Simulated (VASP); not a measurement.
# Ca3Lu (Pm-3m) in VASP: a series of runs

The runs below take Ca3Lu through single point, relaxation of cell and atoms, with PBEsol.

Program: VASP 6.6.1. These are calculated values, not measurements. Logs are shortened: lines on timing, memory, paths and dates and some standing lists are left out, and cuts for length are marked.

## 1. The cell of the first run

The structure is cubic, space group Pm-3m (No. 221). The conventional cell has a = 5.310 Å, b = 5.310 Å, c = 5.310 Å, α = 90.00°, β = 90.00°, γ = 90.00°. Within 4.9 Å of Lu (site symmetry m-3m) lie 12 Ca at 3.75 Å. Within 4.9 Å of Ca (site symmetry 4/mmm) lie 4 Lu at 3.75 Å and 8 Ca at 3.75 Å.

## 2. Single point, PBEsol

INCAR

```
ALGO = Normal ; EDIFF = 1E-6
ENCUT = 520 ; GGA = PS
ISIF = 2 ; ISMEAR = 1
LASPH = T ; LCHARG = F
LREAL = F ; LWAVE = F
NBANDS = 36 ; NELM = 100
PREC = Accurate ; SIGMA = 0.05
```

KPOINTS

```
k-points
0
Gamma
  4 4 4
```

POSCAR

```
Ca3Lu
1.0
    5.3096428338      0.0000000000      0.0000000000
    0.0000000000      5.3096428338      0.0000000000
    0.0000000000      0.0000000000      5.3096428338
Lu Ca
1 3
Direct
    0.0000000000      0.0000000000      0.0000000000
    0.0000000000      0.5000000000      0.5000000000
    0.5000000000      0.0000000000      0.5000000000
    0.5000000000      0.5000000000      0.0000000000
```

Potentials or basis: VASP PAW PBE potentials, release 64 (Lu, Ca_sv).

Started as:

```sh
$ cat potpaw_PBE.64/Lu/POTCAR potpaw_PBE.64/Ca_sv/POTCAR > POTCAR
$ mpirun -np 1 vasp_std > vasp.out
```

OUTCAR:

```text
EDIFF = 1E-6
   ENCUT = 520
   GGA = PS
   ISIF = 2
   ISMEAR = 1
   LASPH = T
   LREAL = F
   NELM = 100
   PREC = Accurate

 ion  position               nearest neighbor table
   1  0.000  0.000  0.000-
   2  0.000  0.500  0.500-
   3  0.500  0.000  0.500-
   4  0.500  0.500  0.000-

  LATTYP: Found a simple cubic cell.
 ALAT       =     5.3096428338

  Lattice vectors:

 A1 = (   5.3096428338,   0.0000000000,   0.0000000000)
 A2 = (   0.0000000000,   5.3096428338,   0.0000000000)
 A3 = (   0.0000000000,   0.0000000000,   5.3096428338)

Analysis of symmetry for initial positions (statically):
=====================================================================
 Subroutine PRICEL returns:
 Original cell was already a primitive cell.

 Routine SETGRP: Setting up the symmetry group for a
 simple cubic supercell.

 Subroutine GETGRP returns: Found 48 space group operations
 (whereof 48 operations were pure point group operations)
 out of a pool of 48 trial point group operations.

The static configuration has the point symmetry O_h .

Analysis of symmetry for dynamics (positions and initial velocities):
=====================================================================
 Subroutine PRICEL returns:
 Original cell was already a primitive cell.

 Routine SETGRP: Setting up the symmetry group for a
 simple cubic supercell.

 Subroutine GETGRP returns: Found 48 space group operations
 (whereof 48 operations were pure point group operations)
 out of a pool of 48 trial point group operations.

The dynamic configuration has the point symmetry O_h .

 Subroutine INISYM returns: Found 48 space group operations
 (whereof 48 operations are pure point group operations),
 and found     1 'primitive' translations

----------------------------------------------------------------------------------------

                                     Primitive cell

  volume of cell :     149.6911

  direct lattice vectors                    reciprocal lattice vectors
     5.309642834  0.000000000  0.000000000     0.188336585  0.000000000  0.000000000
     0.000000000  5.309642834  0.000000000     0.000000000  0.188336585  0.000000000
     0.000000000  0.000000000  5.309642834     0.000000000  0.000000000  0.188336585

  length of vectors
[... 69 lines left out ...]
   ENCUT  =  520.0 eV  38.22 Ry    6.18 a.u.   9.87  9.87  9.87*2*pi/ulx,y,z
   NELM   =    100;   NELMIN=  2; NELMDL= -5     # of ELM steps
   EDIFF  = 0.1E-05   stopping-criterion for ELM
   LREAL  =      F    real-space projection
   EDIFFG = 0.1E-04   stopping-criterion for IOM
   NSW    =      0    number of steps for IOM
   IBRION =     -1    ionic relax: 0-MD 1-quasi-New 2-CG
   NFREE  =      0    steps in history (QN), initial steepest desc. (CG)
   ISIF   =      2    stress and relaxation
   ISYM   =      2    0-nonsym 1-usesym 2-fastsym
   POTIM  = 0.5000    time-step for ionic-motion
   TEBEG  =    0.0;   TEEND  =   0.0 temperature during run
   PSTRESS=    0.0 pullay stress
   NELECT =      55.0000    total number of electrons
   NUPDOWN=      -1.0000    fix difference up-down
   EMIN   =  10.00;   EMAX   =-10.00  energy-range for DOS
   EFERMI =   0.00;   METHOD = LEGACY
   ISMEAR =     1;   SIGMA  =   0.05  broadening in eV -4-tet -1-fermi 0-gaus
   EFERMI_NEDOS =   21; number of points for ismear=-14 and -15
   IALGO  =     38    algorithm
   IMIX   =      4    mixing-type and parameters
     AMIX     =   0.40;   BMIX     =  1.00
     AMIX_MAG =   1.60;   BMIX_MAG =  1.00
  volume/ion in A,a.u.               =      37.42       252.54
  Fermi-wavevector in a.u.,A,eV,Ry     =   1.172547  2.215793 18.706208  1.374867
  Thomas-Fermi vector in A             =   2.308974
   LORBIT       =      0    0 simple, 1 ext, 2 COOP (PROOUT), +10 PAW based schemes
   GGA     = PS    functional components
   LHFCALC =     F    Hartree Fock is set to
   AEXX    =    0.0000 exact exchange contribution
   IVDW    =     0    specifies the selected vdW correction
   LEPSILON=     F    determine dielectric tensor
   LRPA    =     F    only Hartree local field effects (RPA)
 non-spin polarized calculation
 Methfessel and Paxton  Order N= 1 SIGMA  =   0.05
  energy-cutoff  :      520.00
  volume of cell :      149.69
 maximum number of plane-waves:      4068
 NGX is ok and might be reduce to    40
   NGX = 19   NGY = 19   NGZ = 19

 number of electron      54.9999976 magnetization

 Free energy of the ion-electron system (eV)
  ---------------------------------------------------
  ext. energy  EPLUGINS =         0.00000000
  ---------------------------------------------------
  free energy    TOTEN  =       -10.71391853 eV

  energy without entropy =      -10.71064042  energy(sigma->0) =      -10.71282582

 E-fermi :   2.1683     XC(G=0):  -8.5668

 val. band max:        2.1253160711   @ k =   0.5000   0.5000   0.5000
 cond. band min:       2.1755157318   @ k =   0.2500   0.2500   0.0000
 fundamental gap:      0.0501996608
 Fermi energy:         2.1682780647

 k-point     1 :       0.0000    0.0000    0.0000
  band No.  band energies     occupation
      1     -55.2988      2.00000
      2     -39.3205      2.00000
      3     -39.2962      2.00000
      4     -39.2962      2.00000
      5     -25.8977      2.00000
      6     -25.8977      2.00000
[... 379 lines left out ...]
     35       4.2728      0.00000
     36       4.2796      0.00000

------------------------ aborting loop because EDIFF is reached ----------------------------------------

  FORCE on cell =-STRESS in cart. coord.  units (eV):
  Direction    XX          YY          ZZ          XY          YZ          ZX
  --------------------------------------------------------------------------------------
  -------------------------------------------------------------------------------------
  Total       -0.2866423     -0.2866423     -0.2866423     -0.0000000      0.0000000     -0.0000000
  in kB       -3.0679974     -3.0679974     -3.0679974     -0.0000000      0.0000000     -0.0000000
  external PRESSURE =      -3.0679974 kB  Pullay stress =       0.0000000 kB

 VOLUME and BASIS-vectors are now :
 -----------------------------------------------------------------------------
  energy-cutoff  :      520.00
  volume of cell :      149.69
      direct lattice vectors                 reciprocal lattice vectors
     5.309642834  0.000000000  0.000000000     0.188336585  0.000000000  0.000000000
     0.000000000  5.309642834  0.000000000     0.000000000  0.188336585  0.000000000
     0.000000000  0.000000000  5.309642834     0.000000000  0.000000000  0.188336585

 POSITION                                       TOTAL-FORCE (eV/Angst)
 -----------------------------------------------------------------------------------
      0.00000      0.00000      0.00000         0.000000      0.000000      0.000000
      0.00000      2.65482      2.65482         0.000000      0.000000      0.000000
      2.65482      0.00000      2.65482         0.000000      0.000000      0.000000
      2.65482      2.65482      0.00000         0.000000      0.000000      0.000000
 -----------------------------------------------------------------------------------
    total drift:                               -0.000000      0.000000     -0.000000

  FREE ENERGIE OF THE ION-ELECTRON SYSTEM (eV)
  ---------------------------------------------------
  free  energy   TOTEN  =       -10.7139185287 eV

  energy  without entropy=      -10.7106404156  energy(sigma->0) =      -10.71282582
```

stdout:

```text
POSCAR found type information on POSCAR LuCa
 POSCAR found :  2 types and       4 ions
 scaLAPACK will be used
 -----------------------------------------------------------------------------
|                                                                             |
|                                                                             |
|     You enforced a specific xc type in the INCAR file but a different       |
|     I HOPE YOU KNOW WHAT YOU ARE DOING!                                     |
|                                                                             |
 -----------------------------------------------------------------------------

 LDA part: xc-table for (Slater+PW92), standard interpolation
 POSCAR, INCAR and KPOINTS ok, starting setup
 FFT: planning ... GRIDC
 FFT: planning ... GRID_SOFT
 FFT: planning ... GRID
 WAVECAR not read
 entering main loop
```

Wall time 73 s (1 thread of Intel Xeon 8259CL, shared host); peak memory 0.27 GiB.

Results:

* Free energy: -10.7139 eV
* Pressure: -0.3 GPa
* Band gap on the k mesh: zero (an odd number of electrons rules out a gap without spin polarisation)

Caveat: the PAW data sets were made with another functional, which shifts forces and pressure a little; spin-orbit coupling is left out, which moves the levels of the heavy elements.

## 3. Relaxation of cell and atoms, PBEsol

This run uses another cell than the first one, of 36.87 Å³/atom.

INCAR

```
SYSTEM = Ca3Lu
PREC = Accurate ; ENCUT = 600
EDIFF = 1E-6 ; ISMEAR = 1
SIGMA = 0.05 ; LREAL = .False.
LASPH = .True. ; NELM = 60
ALGO = Normal ; ISIF = 3
LWAVE = .False. ; LCHARG = .False.
GGA = PS ; IBRION = 2
NSW = 80 ; EDIFFG = -0.02
```

KPOINTS

```
regular mesh
0
Gamma
  4 4 4
  0 0 0
```

POSCAR

```
Ca3Lu
1.0
    5.2833570427      0.0000000000      0.0000000000
    0.0000000000      5.2833570427      0.0000000000
    0.0000000000      0.0000000000      5.2833570427
Lu Ca
1 3
Direct
    0.0000000000      0.0000000000      0.0000000000
    0.0000000000      0.5000000000      0.5000000000
    0.5000000000      0.0000000000      0.5000000000
    0.5000000000      0.5000000000      0.0000000000
```

Potentials or basis: VASP PAW PBE potentials, release 64 (Lu, Ca_sv).

Started as:

```sh
$ cat potpaw_PBE.64/Lu/POTCAR potpaw_PBE.64/Ca_sv/POTCAR > POTCAR
$ mpirun -np 1 vasp_std > vasp.out
```

Run time: 95 s. Hardware: 1 thread of Intel Xeon 8259CL, shared host; peak memory 0.29 GiB.

The run converged. Its results:

- Free energy: -10.7166 eV
- Pressure after relaxing: 0.1 GPa
- Band gap on the k mesh: zero (an odd number of electrons rules out a gap without spin polarisation)

Final structure:
```xyz
4
Lattice="5.2834 0.0000 0.0000 0.0000 5.2834 0.0000 0.0000 0.0000 5.2834" Properties=species:S:1:pos:R:3 pbc="T T T"
Lu    0.0000    0.0000    0.0000
Ca    0.0000    2.6417    2.6417
Ca    2.6417    0.0000    2.6417
Ca    2.6417    2.6417    0.0000
```

Levels at points of the mesh, in eV from the Fermi level:
| k point | band 25 | band 26 | band 27 | band 28 | band 29 | band 30 |
| --- | --- | --- | --- | --- | --- | --- |
| (0.00, 0.00, 0.00) | -1.00 | -1.00 | -0.87 | 0.07 | 0.07 | 0.07 |
| (0.50, 0.00, 0.00) | -2.83 | -0.38 | 0.09 | 0.29 | 0.29 | 0.66 |
| (0.50, 0.50, 0.00) | -1.70 | -1.60 | -1.60 | 0.48 | 0.48 | 0.74 |
| (0.50, 0.50, 0.50) | -1.34 | -1.34 | -1.34 | -0.16 | -0.16 | -0.16 |

Caveat: the relaxation stopped at its first step, so nothing moved; the PAW data sets were made with another functional, which shifts forces and pressure a little; spin-orbit coupling is left out, which moves the levels of the heavy elements.

The gap in the log of VASP goes by the Fermi energy; the results here count the filled bands.